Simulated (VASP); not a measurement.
Computed with revPBE GGA, VASP's PBE PAW potentials (set 64) (plane waves; VASP).

The input files of a VASP run:

### INCAR
```
SYSTEM = HgTe
PREC = Accurate; ENCUT = 520; LREAL = .FALSE.
LASPH = .TRUE.; ICHARG = 11
EDIFF = 1E-7; NELM = 100; ALGO = Normal
LMAXMIX = 6
ISMEAR = 0; SIGMA = 0.05
GGA = RE
LWAVE = .FALSE.; LCHARG = .FALSE.; LORBIT = 11
```

### POSCAR
```
HgTe
3.3648730
  0.0000000000   1.0000001456   1.0000001456
  1.0000001456   0.0000000000   1.0000001456
  1.0000001456   1.0000001456   0.0000000000
Hg Te
1 1
Direct
  0.0000000000   0.0000000000   0.0000000000
  0.2500000000   0.2500000000   0.2500000000
```

### KPOINTS
```
k-points along high-symmetry lines
15
Line-mode
Reciprocal
  0.000000   0.000000   0.000000 ! GAMMA
 -0.500000  -0.500000   0.000000 ! X

 -0.500000  -0.500000   0.000000 ! X
 -0.375000  -0.375000   0.250000 ! U

 -0.375000   0.000000   0.375000 ! K
  0.000000   0.000000   0.000000 ! GAMMA

  0.000000   0.000000   0.000000 ! GAMMA
 -0.000000  -0.000000   0.500000 ! L

 -0.000000  -0.000000   0.500000 ! L
 -0.500000  -0.250000   0.250000 ! W

 -0.500000  -0.250000   0.250000 ! W
 -0.500000  -0.500000   0.000000 ! X
```

POTCAR, in this order: Hg Te (PBE.64 set). Program: vasp_std. Read from the step before: CHGCAR.

Output

### OSZICAR
```
       N       E                     dE             d eps       ncg     rms          rms(c)
DAV:   1     0.106854802433E+03    0.10685E+03   -0.80681E+03  2348   0.118E+03
DAV:   2     0.220543080831E+01   -0.10465E+03   -0.99471E+02  2595   0.263E+02
DAV:   3    -0.219534207249E+01   -0.44008E+01   -0.43740E+01  2790   0.551E+01
DAV:   4    -0.224330462436E+01   -0.47963E-01   -0.47845E-01  3311   0.531E+00
DAV:   5    -0.224350826236E+01   -0.20364E-03   -0.20363E-03  2830   0.308E-01
DAV:   6    -0.224351422526E+01   -0.59629E-05   -0.59628E-05  3446   0.355E-02
DAV:   7    -0.224351424809E+01   -0.22829E-07   -0.22959E-07  2762   0.211E-03
   1 F= -.22435142E+01 E0= -.22418426E+01  d E =-.334330E-02
```

**OUTCAR**
```
 val. band max:        1.9908087726   @ k =   0.0000   0.0000   0.0000

 cond. band min:       2.0804923576   @ k =   0.0000   0.0000   0.0357



 k-point     1 :       0.0000    0.0000    0.0000
  band No.  band energies     occupation
      1      -9.1806      2.00000
      2      -4.7374      2.00000
      3      -4.7374      2.00000
      4      -4.7374      2.00000
      5      -4.3449      2.00000
      6      -4.3449      2.00000
      7       1.0633      2.00000
      8       1.9908      1.49712
      9       1.9908      1.49712
     10       1.9908      1.49712
     11       6.4558      0.00000
     12       6.4558      0.00000
     13       6.4559      0.00000

 k-point     2 :      -0.0357   -0.0357    0.0000
  band No.  band energies     occupation
      1      -9.1740      2.00000
      2      -4.7359      2.00000
      3      -4.7347      2.00000
      4      -4.7347      2.00000
      5      -4.3459      2.00000
      6      -4.3444      2.00000
      7       0.9168      2.00000
      8       1.9591      1.88256
      9       1.9591      1.88256
     10       2.1360      0.00059
     11       6.3872      0.00000
     12       6.5000      0.00000
     13       6.5000      0.00000

 k-point     3 :      -0.0714   -0.0714    0.0000
  band No.  band energies     occupation
      1      -9.1543      2.00000
      2      -4.7311      2.00000
      3      -4.7268      2.00000
      4      -4.7268      2.00000
      5      -4.3485      2.00000
      6      -4.3427      2.00000
      7       0.6101      2.00000
      8       1.8686      1.99996
      9       1.8686      1.99996
     10       2.4367      0.00000
     11       6.2156      0.00000
     12       6.6283      0.00000
     13       6.6283      0.00000

 k-point     4 :      -0.1071   -0.1071    0.0000
  band No.  band energies     occupation
      1      -9.1225      2.00000
      2      -4.7225      2.00000
      3      -4.7139      2.00000
      4      -4.7139      2.00000
...
```

The density is held fixed in this step, so its total energy and stress have no physical meaning. Unless said otherwise, spin-orbit coupling is left out, though it shifts the bands of the heavy elements here.

The gap is zero: bands 8 to 10 meet at Γ, with 18 electrons filling nine bands, so the "val. band max" and "cond. band min" printed above don't bound a real gap.

The compound is HgTe in the zinc blende structure. It was relaxed first, which changed the volume by +13 %.
